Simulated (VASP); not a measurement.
```
CSi
1.0
    0.00000     2.18000     2.18000
    2.18000     0.00000     2.18000
    2.18000     2.18000     0.00000
Si C
1 1
Direct
  0.00000   0.00000   0.00000
  0.25000   0.25000   0.25000
```

All values below come from PBEsol GGA, VASP's PBE PAW potentials (set 64) (plane waves; VASP 6.6.1). Run with 600 eV cut-off, 10×10×10 Γ-centred mesh, Gaussian smearing of 0.050 eV, potentials Si C.

Each row applies one change to this cell, which was built with a round lattice constant, not relaxed, and keeps the small stress of the first row; at a fixed cut-off the stress holds a Pulay part, so it need not integrate to ΔE exactly. Stress is in GPa, positive when the cell is compressed; gaps are those on the k-mesh, and 0.00 means metallic.

| change | ΔE (meV/atom) | σxx | σyy | σzz | largest shear component, with its sign (GPa) | gap (eV) |
|---|---|---|---|---|---|---|
| none | 0.0 | -0.26 | -0.26 | -0.26 | 0.00 | 1.24 |
| biaxial strain of -1.0 % in the xy plane | 3.3 | 5.20 | 5.20 | 2.60 | 0.00 | 1.16 |
| biaxial strain of +4.0 % in the xz plane | 50.8 | -18.16 | -9.17 | -18.16 | 0.00 | 0.92 |
| uniaxial strain of +1.5 % along x | 2.9 | -6.04 | -2.18 | -2.18 | 0.00 | 1.17 |
| isotropic strain of +4.0 % | 92.5 | -20.81 | -20.81 | -20.81 | 0.00 | 1.33 |
| isotropic strain of -2.0 % | 26.8 | 14.75 | 14.75 | 14.75 | 0.00 | 1.18 |
| uniaxial strain of +1.5 % along z | 2.9 | -2.18 | -2.18 | -6.04 | 0.00 | 1.17 |

Failed runs are left out, and for metals the shear rows, which the mesh's noise covers.

The compound is SiC in the zinc blende structure. The cell was not relaxed at this level.
